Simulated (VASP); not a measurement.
The input files of a VASP run:

### POSCAR
```
HfS2
1
    1.8513000000    -3.2065450000     0.0000000000
    1.8513000000     3.2065450000     0.0000000000
    0.0000000000     0.0000000000     5.9670000000
Hf S
1 2
Direct
  0.0000000000   0.0000000000   0.0000000000
  0.3333330000   0.6666670000   0.2500000000
  0.6666670000   0.3333330000   0.7500000000
```

**INCAR**
```
SYSTEM = HfS2
PREC = Accurate
ENCUT = 400
EDIFF = 1E-6
NELM = 100
ALGO = Normal
LREAL = .FALSE.
LASPH = .TRUE.
ISMEAR = 0
SIGMA = 0.05
GGA = PE
LMAXMIX = 6
LWAVE = .FALSE.
LCHARG = .FALSE.
ISIF = 2
```

KPOINTS:
```
k-points along high-symmetry lines
5
Line-mode
Reciprocal
  0.000000   0.000000   0.000000 ! GAMMA
  0.500000   0.000000   0.000000 ! M

  0.500000   0.000000   0.000000 ! M
  0.333333   0.333333   0.000000 ! K

  0.333333   0.333333   0.000000 ! K
  0.000000   0.000000   0.000000 ! GAMMA

  0.000000   0.000000   0.000000 ! GAMMA
  0.000000   0.000000   0.500000 ! A

  0.000000   0.000000   0.500000 ! A
  0.500000   0.000000   0.500000 ! L

  0.500000   0.000000   0.500000 ! L
  0.333333   0.333333   0.500000 ! H

  0.333333   0.333333   0.500000 ! H
  0.000000   0.000000   0.500000 ! A

  0.500000   0.000000   0.500000 ! L
  0.500000   0.000000   0.000000 ! M

  0.333333   0.333333   0.500000 ! H
  0.333333   0.333333   0.000000 ! K
```

POTCAR, in this order: Hf_pv S (PBE.64 set). Program: vasp_std.

Output

standard output:
```
 POSCAR found type information on POSCAR HfS
 POSCAR found :  2 types and       3 ions
 Reading from existing POTCAR
 Reading from existing POTCAR
 LDA part: xc-table for (Slater+PW92), standard interpolation
 POSCAR, INCAR and KPOINTS ok, starting setup
 WAVECAR not read
 entering main loop
       N       E                     dE             d eps       ncg     rms          rms(c)
DAV:   1     0.785829494340E+02    0.78583E+02   -0.96579E+03  1398   0.105E+03
DAV:   2    -0.196734113820E+02   -0.98256E+02   -0.95872E+02  1792   0.228E+02
DAV:   3    -0.243455060652E+02   -0.46721E+01   -0.46653E+01  1770   0.463E+01
DAV:   4    -0.244132631471E+02   -0.67757E-01   -0.67722E-01  1851   0.625E+00
DAV:   5    -0.244145967814E+02   -0.13336E-02   -0.13335E-02  1828   0.802E-01    0.418E+01
DAV:   6    -0.223215166870E+02    0.20931E+01   -0.71154E+00  1609   0.128E+01    0.337E+01
DAV:   7    -0.222325736680E+02    0.88943E-01   -0.15951E+00  1944   0.778E+00    0.784E+00
DAV:   8    -0.222066952478E+02    0.25878E-01   -0.18969E-01  1616   0.259E+00    0.125E+00
DAV:   9    -0.222026538021E+02    0.40414E-02   -0.22342E-02  1749   0.976E-01    0.545E-01
DAV:  10    -0.222027722627E+02   -0.11846E-03   -0.39312E-03  1791   0.349E-01    0.236E-01
DAV:  11    -0.222027986921E+02   -0.26429E-04   -0.19969E-04  1763   0.978E-02    0.148E-01
DAV:  12    -0.222028080735E+02   -0.93814E-05   -0.34661E-05  1903   0.330E-02    0.313E-02
DAV:  13    -0.222028099884E+02   -0.19149E-05   -0.13607E-05  1934   0.191E-02    0.188E-02
DAV:  14    -0.222028098085E+02    0.17992E-06   -0.96451E-07  1298   0.685E-03
   1 F= -.22202810E+02 E0= -.22202810E+02  d E =-.201032E-20
```

OUTCAR:
```
------------------------ aborting loop because EDIFF is reached ----------------------------------------
  FORCE on cell =-STRESS in cart. coord.  units (eV):
  Direction    XX          YY          ZZ          XY          YZ          ZX
  --------------------------------------------------------------------------------------
  Total       -1.0975099     -1.0975094     -2.1149980     -0.0000000      0.0000000     -0.0000000
  in kB      -24.8209760    -24.8209658    -47.8322013     -0.0000000      0.0000000     -0.0000000
  external PRESSURE =     -32.4913811 kB  Pullay stress =       0.0000000 kB
  volume of cell :       70.84
      direct lattice vectors                 reciprocal lattice vectors
     1.851300000 -3.206545000  0.000000000     0.270080484 -0.155931072  0.000000000
     1.851300000  3.206545000  0.000000000     0.270080484  0.155931072  0.000000000
     0.000000000  0.000000000  5.967000000     0.000000000  0.000000000  0.167588403
  FREE ENERGIE OF THE ION-ELECTRON SYSTEM (eV)
  ---------------------------------------------------
  free  energy   TOTEN  =       -22.2028098085 eV

  energy  without entropy=      -22.2028098085  energy(sigma->0) =      -22.20280981
```
(Selected blocks of OUTCAR.)

Q: The run ends quietly. Is anything wrong with it?

A: The cause: a line-mode KPOINTS file was used for a self-consistent run. The run ends without an error. Against the sound run, the energy per atom (σ→0) goes up by 0.197 eV/atom; the pressure goes up by 1.57 GPa. To mend it, correct KPOINTS.
### KPOINTS
```
Automatic mesh
0
Gamma
5 5 3
0 0 0
```
The mended run (PBE GGA, plane waves, VASP's PBE PAW potentials (set 64)) converges, and its OSZICAR ends with
```
   1 F= -.22794468E+02 E0= -.22794468E+02  d E =-.815006E-16
```

The compound is HfS2 in the 1T layered structure. The cell was not relaxed at this level.
